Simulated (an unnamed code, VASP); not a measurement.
# ZrSeS: VASP beside the unnamed code, part 2 of 2

One calculation is typed for both programs; each brings its own data sets. How far apart do they land? The cell is taken from a series of runs on this material, whose earlier steps may have relaxed, scaled, displaced or heated it; both programs get it as it stands.

VASP 6.6.1 and the unnamed code.

So far: The structure; VASP: zone-centre phonons, PBEsol, pair 1.

**3. The unnamed code: zone-centre phonons, PBEsol, pair 1**

Level of this step: the unnamed code beside VASP: Kohn-Sham DFT, plane waves, PBEsol (unnamed code).

The unnamed code runs on its PAW soft_1 files.

The same cell, functional, mesh and smearing now go to the unnamed code, which takes its cutoff from its data sets.

The input, input.yaml:

```yaml
crystal:
  lattice:
    - [3.5747741265, 0.0, 0.0]
    - [-1.7873870632, 3.1915929962, 0.0]
    - [0.0, 0.0, 30.0]
  atoms:
    - { symbol: Zr, position: [0.0006044017, 0.0012088033, 0.3348899694] }
    - { symbol: S, position: [0.3305152359, 0.6610304717, 0.3821401885] }
    - { symbol: Se, position: [0.6688803625, 0.3377607249, 0.2796365088] }
  periodic: [true, true, false]
kpoints:
  mp_grid: { grid: [12, 12, 1] }
hamiltonian:
  xc: pbesol
  pseudopotentials: { kind: paw, paw: { folder: soft_1 }, xc_functional: pbe }
scf:
  occupations: { method: gaussian, width: 0.02 }
output:
  eigenvalues: true
phonons:
  method: dfpt
```

On the command line:

```bash
> dft run input.yaml --threads 4 --pin off --max-ram 16384MiB --backend cpu --events-out ev --progress --plain --runs-dir out
```

Numbers of over 12 decimals in the logs are rounded to 6 here.

The program printed:

```text
zone centre: on kpoints.mp_grid the ground state, and the responses unless they are solved on pairs of k-points, stand on 43 of the mesh's 144 k-points, reduced under 2 symmetry operations, with k and −k counted as one. Each operation leaves every solved displacement unchanged or reverses it
Engine: dft, aarch64-unknown-linux-gnu
Pseudopotentials: kind: paw
Pseudopotential: Zr, paw, valence charge 12, recommended cutoff 420 eV (normal), soft_1/Zr.paw
Pseudopotential: S, paw, valence charge 6, recommended cutoff 420 eV (normal), soft_1/S.paw
Pseudopotential: Se, paw, valence charge 16, recommended cutoff 420 eV (normal), soft_1/Se.paw
Functional definition: PBEsol
  exchange = pbesol_x
  correlation = pbesol_c
Crystal: 3 atoms, lattice volume = 342.277 Å³
Basis set: ecut = 420 eV, 6639 PW (Γ), exchange–correlation on 60×60×432 points (8 copies of the dense FFT grid, shifted against one another)
Bands: 21, of which v1, the nominal top of the filled ones, is band 17 counted from 1 (16 counted from 0)
Symmetry: 2 space group operations
k-points: 43 of 144 (time reversal used)
Non-local potential: Zr, projectors of the file, l = 0: 3, l = 1: 2, l = 2: 2, l = 3: 1
Non-local potential: S, projectors of the file, l = 0: 2, l = 1: 2, l = 2: 1
Non-local potential: Se, projectors of the file, l = 0: 2, l = 1: 2, l = 2: 3, l = 3: 1
PAW form: soft (Blöchl's): semilocal exchange-correlation on the pseudo side does not see the compensation charge
PAW frozen core: Zr, regenerated for the run's functional, and the local potential with it (the file was generated under x = pbe(κ = 0.804, μ = 0.219515), c = pbe(β = 0.066725))
PAW frozen core: S, regenerated for the run's functional, and the local potential with it (the file was generated under x = pbe(κ = 0.804, μ = 0.219515), c = pbe(β = 0.066725))
PAW frozen core: Se, regenerated for the run's functional, and the local potential with it (the file was generated under x = pbe(κ = 0.804, μ = 0.219515), c = pbe(β = 0.066725))
PAW one-centre angular grid: Zr, 590 points (default); XC on 64 Gauss nodes
PAW one-centre angular grid: S, 110 points (default); XC on 64 Gauss nodes
PAW one-centre angular grid: Se, 590 points (default); XC on 64 Gauss nodes
Initial density: superposition of atomic densities (neutral atoms: chi_scale 0, normalization atom)
Initial wavefunctions: pseudopotential atomic-orbital guess
Functional: x = pbesol(κ = 0.804, μ = 0.123457), c = pbesol(β = 0.046)
SCF iter   1: F=—  HF=-10442.710180 eV  |F-HF|=—  |Δ(HF+E_count)|=         —  Δρ=1.91e-2  dr2=1.95e0  ethr=3.10e-3  ⟨swp⟩=16.6  Hψ=7904  notcnv=0
preconditioner: auto → none  [insulator: Δε(μ)=0.791 eV  Ē_g=8.285 eV  σ=0.020 eV  W_gap=1.00  n_scr=16 (ndim 8)  ℏωp=8.0 eV  f_vac=0.763  D(μ)=0.00/eV (n_scr^D=0)  ε∞_Penn≈1.9]
SCF iter   2: F=—  HF=-10442.124808 eV  |F-HF|=—  |Δ(HF+E_count)|=   5.85e-1  Δρ=8.26e-3  dr2=2.95e-1  ethr=3.10e-3  ⟨swp⟩=4.8  Hψ=2789  notcnv=0
SCF iter   3: F=—  HF=-10442.169821 eV  |F-HF|=—  |Δ(HF+E_count)|=   4.50e-2  Δρ=5.64e-3  dr2=7.89e-1  ethr=8.69e-4  ⟨swp⟩=5.1  Hψ=2132  notcnv=0  recentre
SCF iter   4: F=—  HF=-10442.110665 eV  |F-HF|=—  |Δ(HF+E_count)|=   5.92e-2  Δρ=4.69e-3  dr2=3.43e-1  ethr=8.69e-4  ⟨swp⟩=4.3  Hψ=2085  notcnv=0  defer=1
SCF iter   5: F=—  HF=-10442.078882 eV  |F-HF|=—  |Δ(HF+E_count)|=   3.18e-2  Δρ=2.30e-3  dr2=1.59e-2  ethr=8.69e-4  ⟨swp⟩=3.1  Hψ=1488  notcnv=0  defer=1
SCF iter   6: F=—  HF=-10442.076990 eV  |F-HF|=—  |Δ(HF+E_count)|=   1.89e-3  Δρ=4.86e-4  dr2=5.81e-4  ethr=4.68e-5  ⟨swp⟩=3.6  Hψ=1839  notcnv=0
SCF iter   7: F=—  HF=-10442.077027 eV  |F-HF|=—  |Δ(HF+E_count)|=   3.73e-5  Δρ=1.29e-4  dr2=1.62e-4  ethr=1.71e-6  ⟨swp⟩=3.5  Hψ=2055  notcnv=0
SCF iter   8: F=—  HF=-10442.077016 eV  |F-HF|=—  |Δ(HF+E_count)|=   1.17e-5  Δρ=3.69e-5  dr2=8.03e-6  ethr=4.78e-7  ⟨swp⟩=2.7  Hψ=1284  notcnv=0
SCF iter   9: F=—  HF=-10442.077013 eV  |F-HF|=—  |Δ(HF+E_count)|=   2.64e-6  Δρ=1.01e-5  dr2=2.06e-7  ethr=2.36e-8  ⟨swp⟩=3.1  Hψ=1789  notcnv=0
SCF iter  10: F=—  HF=-10442.077007 eV  |F-HF|=—  |Δ(HF+E_count)|=   5.87e-6  Δρ=2.07e-6  dr2=6.34e-9  ethr=6.06e-10  ⟨swp⟩=3.2  Hψ=1809  notcnv=0
SCF iter  11: F=—  HF=-10442.077007 eV  |F-HF|=—  |Δ(HF+E_count)|=  7.77e-10  Δρ=4.75e-7  dr2=2.66e-9  ethr=1.87e-11  ⟨swp⟩=3.5  Hψ=2067  notcnv=0
SCF iter  12: F=—  HF=-10442.077007 eV  |F-HF|=—  |Δ(HF+E_count)|=  3.00e-10  Δρ=2.01e-7  dr2=7.76e-10  ethr=7.82e-12  ⟨swp⟩=3.8  Hψ=1915  notcnv=0
SCF iter  13: F=—  HF=-10442.077007 eV  |F-HF|=—  |Δ(HF+E_count)|=  1.20e-10  Δρ=5.92e-8  dr2=2.22e-11  ethr=2.28e-12  ⟨swp⟩=2.5  Hψ=1234  notcnv=0
SCF iter  14: F=-10442.077007 eV  HF=-10442.077007 eV  |F-HF|=2.55e-11  |Δ(HF+E_count)|=  6.91e-11  Δρ=2.69e-8  dr2=9.05e-12  ethr=1.00e-12  ⟨swp⟩=12.0  Hψ=6492  notcnv=0
SCF 1 converged in 14 iterations: F = -10442.077007 eV  dr2 = 9.05e-12
  greatest PAW one-centre occupation: 1.000 electrons in one spin orbital (limit 2), on the Se atom at site 2 (counted from 0), in its partial waves of l = 2
DFPT response loops at Γ: preconditioner auto → none (the input reference at scf.mixing.eps_inf says where Resta's filter doesn't serve); β = 0.50; Broyden in place of MSR1
SCF converged after 14 iterations
Free energy (F): -10442.077007 eV
Harris-Foulkes:  -10442.077007 eV  (|F-HF|=2.55e-11)
Internal energy: -10442.077007 eV  (E = F + TS)
E sigma→0 (E₀):  -10442.077007 eV
Fermi energy:    -5.433628 eV
--- Per-component energies (eV) ---
  E_band       = -1002.477273
  E_kinetic    = 533.538309
  E_local      = -58863.924970  (includes V_loc(G=0)·N_el)
  E_nonlocal   = -243.559367
  E_hartree    = 29110.826598
  E_xc         = -327.148333
  E_vxc        = -356.360690  (∫ρ·V_xc dr)
  E_paw        = -5588.002922  (= ΣΔE_a)
  E_vpaw       = -293.823480  (= ΣTr[D̂ρ^β])
  E_aug_tail   = -0.000404  (compensation charges beyond the density's cutoff)
  E_ewald      = 24934.957960
  E_core_change = 1.236122  (= ΣΔE_core)
  E_smearing   = -0.000000  (= −TS)
  E_closure    = 0.000000  (closes the sum)
  Σ components = -10442.077007   (vs F -10442.077007, Δ=0.00e0)
--- Band table (eV; the first three rows and the last of 43) ---
  k-point 0: bands = [... 13 lower, -8.4710, -7.1097, -5.7383, -5.5455, -4.6146, -4.3630, -3.8479, -0.9631]
  k-point 1: bands = [... 13 lower, -8.4343, -6.9426, -6.3365, -5.7969, -4.5187, -4.0725, -3.6744, -1.3915]
  k-point 2: bands = [... 13 lower, -8.3489, -7.4558, -6.6404, -6.1910, -4.6513, -3.5792, -3.3325, -1.7941]
  k-point 42: bands = [... 13 lower, -8.7031, -8.2004, -8.0788, -7.2928, -3.9999, -3.5337, -2.2554, -1.5324]
--- Phonons (Γ-DFPT): 9 representative perturbations + reference, on 43 of 144 k-points (Σ response iterations 47) ---
  k mesh reduced under 2 symmetry operations, with k and −k counted as one. Each operation leaves every solved displacement unchanged or reverses it
  ASR residual: 5.219e-5 → 0.000e0 eV/Å²; symmetrization residual: 4.289e-6 eV/Å²
  ASR residual per site (eV/Å²): 5.22e-5 2.93e-5 3.02e-5
  Γ frequencies (cm⁻¹): 0.00 0.00 0.00 110.69 114.88 223.45 225.03 232.98 330.06
  non-analytic LO–TO correction: not included (Born effective charges unavailable; polar crystals: no LO–TO splitting at Γ)
```

Wall time 2 min (4 threads of Arm Neoverse V1, shared host); peak memory 1.6 GiB.

**4. Side by side**

Known differences besides the potentials themselves: the unnamed code cuts the interaction across the vacuum, VASP repeats the sheet without a dipole correction; the data sets hold 34 valence electrons in the unnamed code (on its PAW soft_1 files) and 24 in VASP; the cutoff is 420 eV in the unnamed code and 500 eV in VASP; the unnamed code makes its cores anew for this functional, VASP keeps those of its PBE data sets. Total energies have different zeros and are not compared.

Both answers:

```tsv
quantity	unnamed code	VASP	difference
optical mode 1 (cm⁻¹)	110.7	111.9	-1.05 %
optical mode 2 (cm⁻¹)	114.9	116.6	-1.49 %
optical mode 3 (cm⁻¹)	223.4	224.2	-0.33 %
optical mode 4 (cm⁻¹)	225.0	225.7	-0.31 %
optical mode 5 (cm⁻¹)	233.0	233.4	-0.17 %
optical mode 6 (cm⁻¹)	330.1	330.1	-0.01 %
```

Modes are paired by rising frequency, not by their patterns, so a pair may set unlike modes beside each other; they are those without the splitting of longitudinal modes. Where the cell holds vacuum, a pressure given here is an average over it and none of the material.

**5. VASP: zone-centre phonons, PBEsol, pair 2**

Second derivatives magnify differences that forces hide, and they need a tight electronic threshold.

The input, INCAR:

```
SYSTEM = ZrSeS
PREC = Accurate
ENCUT = 500
EDIFF = 1E-08
NELM = 120
ISMEAR = 0
SIGMA = 0.01
LREAL = .FALSE.
ALGO = Normal
GGA = PS
NBANDS = 18
LASPH = .TRUE.
LORBIT = 11
LWAVE = .FALSE.
LCHARG = .FALSE.
ISIF = 2
IBRION = 8
GGA_COMPAT = .FALSE.
EFERMI = MIDGAP
NELMDL = -8
KPAR = 2
```

The input, POSCAR:

```
ZrSeS
1.0
    3.6853341510      0.0000000000      0.0000000000
   -1.8426670755      3.0958452062      0.0000000000
    0.0000000000      0.0000000000     30.0000000000
Zr S Se
1 1 1
Direct
    0.9991857199      0.9983714398      0.3348916038
    0.3364156922      0.6728313844      0.3821402557
    0.6643985879      0.3287971757      0.2796348071
```

The input, KPOINTS:

```
Automatic mesh
0
Gamma
12 12 1
0 0 0
```

PAW data sets: Zr_sv, S and Se (PBE family, release 64).

On the command line:

```bash
> mpirun -np 2 vasp_std
```

The program printed:

```text
[banner, memory and clock lines left out]
running    2 mpi-ranks, on    1 nodes
[...]
[... a notice as in an earlier step ...]

 LDA part: xc-table for (Slater+PW92), standard interpolation
 POSCAR, INCAR and KPOINTS ok, starting setup
[...]
entering main loop
       N       E                     dE             d eps       ncg     rms          rms(c)
DAV:   1     0.166434400318E+03    0.16643E+03   -0.97535E+03  2004   0.932E+02
DAV:   2    -0.205972667097E+01   -0.16849E+03   -0.16434E+03  2108   0.215E+02
DAV:   3    -0.226962956198E+02   -0.20637E+02   -0.20581E+02  2832   0.683E+01
DAV:   4    -0.232845682405E+02   -0.58827E+00   -0.58715E+00  2262   0.111E+01
[...]
DAV:  28    -0.216156437627E+02   -0.14047E-06    0.38911E-10  1486   0.723E-05    0.265E-05
DAV:  29    -0.216156438023E+02   -0.39563E-07    0.72782E-10  1382   0.422E-05    0.140E-05
DAV:  30    -0.216156438097E+02   -0.74779E-08    0.86443E-10  1258   0.175E-05
   1 F= -.21615644E+02 E0= -.21615644E+02  d E =-.746515E-74
[...]
RMM:  15    -0.782658318017E-01   -0.40589E-07    0.11918E-08  3905   0.490E-05    0.389E-06
RMM:  16    -0.782658447776E-01   -0.12976E-07   -0.15212E-07  4133   0.297E-05    0.225E-06
RMM:  17    -0.782658472403E-01   -0.24627E-08    0.12251E-08  3977   0.194E-05    0.257E-06
 first order change of Fermi-energy  -0.16654E-01
 force on displaced ion       3 direction 2 :   0.000  -3.360  -0.384
 Linear response progress:
  Degree of freedom:   9/  9
       N       E                     dE             d eps       ncg     rms          rms(c)
RMM:   1    -0.127957047758E+00   -0.12796E+00   -0.18839E-02  3970   0.128E+00
RMM:   2    -0.119974262634E+00    0.79828E-02   -0.70406E-03  3072   0.384E-01    0.178E-01
RMM:   3    -0.120052404550E+00   -0.78142E-04   -0.79196E-04  3226   0.135E-01    0.119E-01
RMM:   4    -0.120204650265E+00   -0.15225E-03   -0.38330E-04  3402   0.759E-02    0.279E-02
[...]
RMM:  18    -0.120209771604E+00   -0.32155E-07   -0.51724E-08  3493   0.352E-05    0.636E-06
RMM:  19    -0.120209792766E+00   -0.21162E-07   -0.53945E-08  3702   0.221E-05    0.308E-06
RMM:  20    -0.120209794063E+00   -0.12964E-08   -0.36128E-08  3827   0.139E-05    0.271E-06
 first order change of Fermi-energy  -0.63411E+00
 force on displaced ion       3 direction 3 :   0.000  -0.403  -9.811
 Linear response finished
```

From OUTCAR (step 5):

```text
  Total        0.4139946      1.6823172      0.0526586      0.0000000      0.0027903      0.0000000
  in kB        1.9378847      7.8748283      0.2464917      0.0000000      0.0130612      0.0000000
  external PRESSURE =       3.3530683 kB  Pullay stress =       0.0000000 kB

 POSITION                                       TOTAL-FORCE (eV/Angst)
 -----------------------------------------------------------------------------------
      1.84267      3.09080     10.04675         0.000000      0.000686      0.008534
      0.00000      2.08298     11.46421        -0.000000      0.000582      0.018667
      1.84267      1.01791      8.38904         0.000000     -0.001268     -0.027201
 -----------------------------------------------------------------------------------
    total drift:                               -0.000000     -0.000095      0.000143

[... 1 part as in an earlier step ...]

[... 1 further part left out ...]
```

**6. The unnamed code: zone-centre phonons, PBEsol, pair 2**

The same cell, functional and mesh now go to the unnamed code, which takes its cutoff from its data sets.

The cell is taken from a series of runs on this material, whose earlier steps may have relaxed, scaled, displaced or heated it; both programs get it as it stands.

input.yaml, the sections that differ from step 3:

```yaml
crystal:
  lattice:
    - [3.685334151, 0.0, 0.0]
    - [-1.8426670755, 3.0958452062, 0.0]
    - [0.0, 0.0, 30.0]
  atoms:
    - { symbol: Zr, position: [-0.0008142801, -0.0016285602, 0.3348916038] }
    - { symbol: S, position: [0.3364156922, 0.6728313844, 0.3821402557] }
    - { symbol: Se, position: [0.6643985879, 0.3287971757, 0.2796348071] }
  periodic: [true, true, false]
scf:
  occupations: { method: fixed }
# kpoints, hamiltonian, output, phonons: as in step 3
```

On the command line:

```bash
> dft run input.yaml --threads 4 --pin off --max-ram 16384MiB --backend cpu --events-out ev --progress --plain --runs-dir out
```

The program printed:

```text
[...]
Crystal: 3 atoms, lattice volume = 342.277 Å³
Basis set: ecut = 420 eV, 6633 PW (Γ), exchange–correlation on 50×50×432 points (8 copies of the dense FFT grid, shifted against one another)
Bands: 21, of which v1, the nominal top of the filled ones, is band 17 counted from 1 (16 counted from 0)
Symmetry: 2 space group operations
k-points: 43 of 144 (time reversal used)
[...]
k-point 2: bands = [... 13 lower, -8.5593, -7.3101, -6.5609, -6.4628, -4.4822, -3.7480, -3.4066, -1.7165]
  k-point 42: bands = [... 13 lower, -8.6714, -8.2899, -8.0391, -7.2694, -3.9299, -3.4388, -2.6680, -1.4204]
[...]
ASR residual: 2.792e-4 → 0.000e0 eV/Å²; symmetrization residual: 3.866e-6 eV/Å²
  ASR residual per site (eV/Å²): 4.64e-5 2.79e-4 1.15e-4
  Γ frequencies (cm⁻¹): 0.00 0.00 0.00 112.66 113.26 223.46 225.12 233.04 330.03
[...]
[key lines of the parts left out:]
SCF converged after 12 iterations
Free energy (F): -10442.077459 eV
Fermi energy:    -5.555240 eV
```

It took 2 min on 4 threads of Arm Neoverse V1, shared host; peak memory 1.5 GiB.

**7. Differences**

What differs besides the data sets and the points named for the pairs above, as far as they apply: fixed occupations in the unnamed code, narrow Gaussian smearing in VASP; the data sets hold 34 valence electrons in the unnamed code (on its PAW soft_1 files) and 24 in VASP. Total energies have different zeros and are not compared.

The two programs side by side:

```tsv
quantity	unnamed code	VASP	difference
optical mode 1 (cm⁻¹)	112.7	113.5	-0.76 %
optical mode 2 (cm⁻¹)	113.3	114.6	-1.13 %
optical mode 3 (cm⁻¹)	223.5	223.9	-0.21 %
optical mode 4 (cm⁻¹)	225.1	225.6	-0.23 %
optical mode 5 (cm⁻¹)	233.0	233.6	-0.23 %
optical mode 6 (cm⁻¹)	330.0	330.0	+0.00 %
```

Modes are paired by rising frequency, not by their patterns, so a pair may set unlike modes beside each other; they are those without the splitting of longitudinal modes. Where the cell holds vacuum, a pressure given here is an average over it and none of the material.

**8. Outcome**

```json
{
 "r.m.s. difference of the optical zone-centre modes, each program's sorted by frequency (zone-centre phonons, PBEsol, pair 1)": "0.97 cm⁻¹",
 "difference in optical mode 2 (zone-centre phonons, PBEsol, pair 1)": "-1.5 %",
 "r.m.s. difference of the optical zone-centre modes, each program's sorted by frequency (zone-centre phonons, PBEsol, pair 2)": "0.73 cm⁻¹",
 "difference in optical mode 2 (zone-centre phonons, PBEsol, pair 2)": "-1.1 %"
}
```

The r.m.s. difference of the optical zone-centre modes, each program's sorted by frequency is 0.97 cm⁻¹ (zone-centre phonons, PBEsol, pair 1). The data sets hold unlike numbers of valence electrons (34 in the unnamed code and 24 in VASP), so part of the differences may come from the potentials. Among the rows given in per cent, the largest difference of the zone-centre phonons, PBEsol, pair 1 pair is in optical mode 2, -1.5 %. Among the rows given in per cent, the largest difference of the zone-centre phonons, PBEsol, pair 2 pair is in optical mode 2, -1.1 %. How closely two codes agree says nothing of how well the functional describes the real material.

[Lines on the potential files, build, host, timing and source positions are cut from VASP's logs without a mark.]

[Logs are printed without paths, hosts, clocks, repeated set-up lines and the standing remarks that a program may print on its own settings, such as how far it seeks lower states.]

[Hosts, paths, dates, database ids (printed as entryN), source tags and the programs' standing remarks are cut or masked in the printed files.]

[VASP runs that did not converge can be left out without a line of their own.]
